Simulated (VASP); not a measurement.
VASP input:

### POSCAR
```
Yb
1
    0.0000000000     2.7400000000     2.7400000000
    2.7400000000     0.0000000000     2.7400000000
    2.7400000000     2.7400000000     0.0000000000
Yb
1
Direct
  0.0000000000   0.0000000000   0.0000000000
```

**INCAR**
```
SYSTEM = Yb
PREC = Accurate
ENCUT = 400
EDIFF = 1E-6
NELM = 100
ALGO = Normal
LREAL = .FALSE.
LASPH = .TRUE.
ISMEAR = 1
SIGMA = 0.1
GGA = PE
LMAXMIX = 6
LWAVE = .FALSE.
LCHARG = .FALSE.
ISIF = 2
```

KPOINTS:
```
Automatic mesh
0
Monkhorst-Pack
9 8 4
0 0 0
```

POTCAR, in this order: Yb_2 (PBE.64 set). Program: vasp_std.

The run wrote:

**standard output**
```
 POSCAR found type information on POSCAR Yb
 POSCAR found :  1 types and       1 ions
 Reading from existing POTCAR
 Reading from existing POTCAR
 LDA part: xc-table for (Slater+PW92), standard interpolation

 -----------------------------------------------------------------------------
|                                                                             |
|           W    W    AA    RRRRR   N    N  II  N    N   GGGG   !!!           |
|           W    W   A  A   R    R  NN   N  II  NN   N  G    G  !!!           |
|           W    W  A    A  R    R  N N  N  II  N N  N  G       !!!           |
|           W WW W  AAAAAA  RRRRR   N  N N  II  N  N N  G  GGG   !            |
|           WW  WW  A    A  R   R   N   NN  II  N   NN  G    G                |
|           W    W  A    A  R    R  N    N  II  N    N   GGGG   !!!           |
|                                                                             |
|     Your reciprocal lattice and k-lattice belong to different lattice       |
|     classes:                                                                |
|                                                                             |
|        The reciprocal lattice is body-centered cubic,                       |
|        whereas your k-lattice is triclinic.                                 |
|                                                                             |
|     Results are often still useful ...                                      |
|                                                                             |
 -----------------------------------------------------------------------------

 POSCAR, INCAR and KPOINTS ok, starting setup
 WAVECAR not read
 entering main loop
       N       E                     dE             d eps       ncg     rms          rms(c)
DAV:   1     0.197252542235E+01    0.19725E+01   -0.38981E+03  2416   0.707E+02
DAV:   2    -0.141798015434E+01   -0.33905E+01   -0.33285E+01  2848   0.429E+01
DAV:   3    -0.144169142648E+01   -0.23711E-01   -0.23688E-01  3400   0.405E+00
DAV:   4    -0.144172788195E+01   -0.36455E-04   -0.36448E-04  3152   0.135E-01
DAV:   5    -0.144172791847E+01   -0.36525E-07   -0.36544E-07  3344   0.401E-03    0.754E+00
DAV:   6    -0.145027902830E+01   -0.85511E-02   -0.11681E-03  3048   0.317E-01    0.452E+00
DAV:   7    -0.145524011226E+01   -0.49611E-02   -0.25287E-03  3088   0.493E-01    0.513E-02
DAV:   8    -0.145525663730E+01   -0.16525E-04   -0.57046E-05  2520   0.733E-02    0.137E-02
DAV:   9    -0.145525993840E+01   -0.33011E-05   -0.67838E-06  3520   0.259E-02    0.344E-03
DAV:  10    -0.145525899361E+01    0.94479E-06   -0.23735E-06  2424   0.122E-02
   1 F= -.14552590E+01 E0= -.14553300E+01  d E =0.212935E-03
```

### OUTCAR
```
------------------------ aborting loop because EDIFF is reached ----------------------------------------
  FORCE on cell =-STRESS in cart. coord.  units (eV):
  Direction    XX          YY          ZZ          XY          YZ          ZX
  --------------------------------------------------------------------------------------
  Total       -0.0988906     -0.0988906     -0.0988906      0.0000000     -0.0000000      0.0000000
  in kB       -3.8510919     -3.8510919     -3.8510919      0.0000000     -0.0000000      0.0000000
  external PRESSURE =      -3.8510919 kB  Pullay stress =       0.0000000 kB
  volume of cell :       41.14
      direct lattice vectors                 reciprocal lattice vectors
     0.000000000  2.740000000  2.740000000    -0.182481752  0.182481752  0.182481752
     2.740000000  0.000000000  2.740000000     0.182481752 -0.182481752  0.182481752
     2.740000000  2.740000000  0.000000000     0.182481752  0.182481752 -0.182481752
 POSITION                                       TOTAL-FORCE (eV/Angst)
 -----------------------------------------------------------------------------------
      0.00000      0.00000      0.00000         0.000000      0.000000      0.000000
 -----------------------------------------------------------------------------------
    total drift:                               -0.000000      0.000000      0.000000
  FREE ENERGIE OF THE ION-ELECTRON SYSTEM (eV)
  ---------------------------------------------------
  free  energy   TOTEN  =        -1.4552589936 eV

  energy  without entropy=       -1.4554719283  energy(sigma->0) =       -1.45532997
```
(Selected blocks of OUTCAR.)

Read input and log: which fault does this run have?
A. simple mixing (IMIX = 1) with AMIX above 1 overshoots
B. the mesh has unequal divisions along equivalent axes and breaks the lattice's symmetry
C. MAGMOM holds more values than there are atoms
D. selective dynamics freezes every atom

B, the mesh has unequal divisions along equivalent axes and breaks the lattice's symmetry. The run ends without an error. Against the sound run, the energy per atom (σ→0) rises by 0.007 eV/atom; the pressure rises by 0.03 GPa.

To mend it, correct KPOINTS.
KPOINTS:
```
Automatic mesh
0
Gamma
9 9 9
0 0 0
```
The mended run (PBE GGA, plane waves, VASP's PBE PAW potentials (set 64)) converges, and its OSZICAR ends with
```
   1 F= -.14621457E+01 E0= -.14627725E+01  d E =0.188035E-02
```

The compound is Yb in the fcc structure. The cell was not relaxed at this level. The 4f electrons are frozen in the core of the lanthanide potential, so the 4f levels are missing from the bands. In divalent Yb this shell is full and carries no moment.
